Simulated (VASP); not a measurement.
Level of theory: PBEsol GGA, VASP's PBE PAW potentials (set 64) (plane waves; VASP 6.6.1).

Input for VASP

File KPOINTS:
```
kpoints
0
Gamma
  7 7 7
0 0 0
```

POSCAR:
```
Mg2Sn
1
   -0.0000000000     3.3714256251     3.3714256251
    3.3714256251    -0.0000000000     3.3714256251
    3.3714256251     3.3714256251     0.0000000000
Mg Sn
2 1
Direct
  0.2500000000   0.2500000000   0.2500000000
  0.7500000000   0.7500000000   0.7500000000
  0.0000000000   1.0000000000   1.0000000000
```

INCAR:
```
LWAVE = .FALSE.
SIGMA = 0.1   ! width (eV)
ISIF = 2
LASPH = .TRUE.   ! aspherical one-centre terms
ENCUT = 400   ! plane-wave cut-off (eV)
EDIFF = 1E-8
GGA = PS   ! PBEsol
EDIFFG = -0.001
SYSTEM = Mg2Sn
IBRION = 1
LCHARG = .FALSE.
NELM = 100   ! most electronic steps
NSW = 30   ! most ionic steps
LREAL = .FALSE.   ! projection in real space or not
ISMEAR = 1
ALGO = Normal
PREC = Accurate
LMAXMIX = 4
```

POTCAR, in this order: Mg Sn_d (PBE.64 set). Program: vasp_std.

The resulting files:

**OSZICAR**
```
       N       E                     dE             d eps       ncg     rms          rms(c)
DAV:   1     0.798565358679E+02    0.79857E+02   -0.75536E+03   520   0.120E+03
DAV:   2    -0.244253611323E+01   -0.82299E+02   -0.80873E+02   525   0.281E+02
DAV:   3    -0.850351066714E+01   -0.60610E+01   -0.57566E+01   680   0.793E+01
DAV:   4    -0.866056323447E+01   -0.15705E+00   -0.15700E+00   617   0.133E+01
DAV:   5    -0.866621663876E+01   -0.56534E-02   -0.56533E-02   740   0.237E+00    0.334E+00
DAV:   6    -0.840061682977E+01    0.26560E+00   -0.26905E-01   610   0.221E+00    0.184E+00
DAV:   7    -0.832126590633E+01    0.79351E-01   -0.23414E-01   630   0.335E+00    0.431E-01
DAV:   8    -0.832098495915E+01    0.28095E-03   -0.15556E-02   615   0.160E+00    0.162E-01
DAV:   9    -0.832093330025E+01    0.51659E-04   -0.15810E-03   650   0.493E-01    0.410E-02
DAV:  10    -0.832088669220E+01    0.46608E-04   -0.15314E-04   632   0.738E-02    0.164E-02
DAV:  11    -0.832088848729E+01   -0.17951E-05   -0.49060E-05   638   0.659E-02    0.120E-02
DAV:  12    -0.832088766188E+01    0.82541E-06   -0.27569E-06   615   0.217E-02    0.747E-03
DAV:  13    -0.832088744667E+01    0.21521E-06   -0.12732E-06   650   0.122E-02    0.594E-04
DAV:  14    -0.832088747128E+01   -0.24610E-07   -0.43981E-08   595   0.171E-03    0.693E-04
DAV:  15    -0.832088748569E+01   -0.14407E-07   -0.15788E-09   350   0.508E-04    0.459E-04
DAV:  16    -0.832088747221E+01    0.13484E-07   -0.14308E-09   320   0.307E-04    0.416E-05
DAV:  17    -0.832088747199E+01    0.22123E-09   -0.16866E-10   330   0.143E-04
   1 F= -.83208875E+01 E0= -.83210140E+01  d E =-.832089E+01
```

File OUTCAR:
```
------------------------ aborting loop because EDIFF is reached ----------------------------------------
  FORCE on cell =-STRESS in cart. coord.  units (eV):
  Direction    XX          YY          ZZ          XY          YZ          ZX
  --------------------------------------------------------------------------------------
  Total       -0.0304845     -0.0304845     -0.0304845      0.0000000     -0.0000000     -0.0000000
  in kB       -0.6372632     -0.6372632     -0.6372632      0.0000000     -0.0000000     -0.0000000
  external PRESSURE =      -0.6372632 kB  Pullay stress =       0.0000000 kB
  volume of cell :       76.64
      direct lattice vectors                 reciprocal lattice vectors
     0.000000000  3.371425625  3.371425625    -0.148305214  0.148305214  0.148305214
     3.371425625  0.000000000  3.371425625     0.148305214 -0.148305214  0.148305214
     3.371425625  3.371425625  0.000000000     0.148305214  0.148305214 -0.148305214
  FREE ENERGIE OF THE ION-ELECTRON SYSTEM (eV)
  ---------------------------------------------------
  free  energy   TOTEN  =        -8.3208874720 eV

  energy  without entropy=       -8.3212671194  energy(sigma->0) =       -8.32101402

 reached required accuracy - stopping structural energy minimisation
```
(Selected blocks of OUTCAR.)

The compound is Mg2Sn in the antifluorite structure. It was relaxed first. The start is the result of an earlier pass.
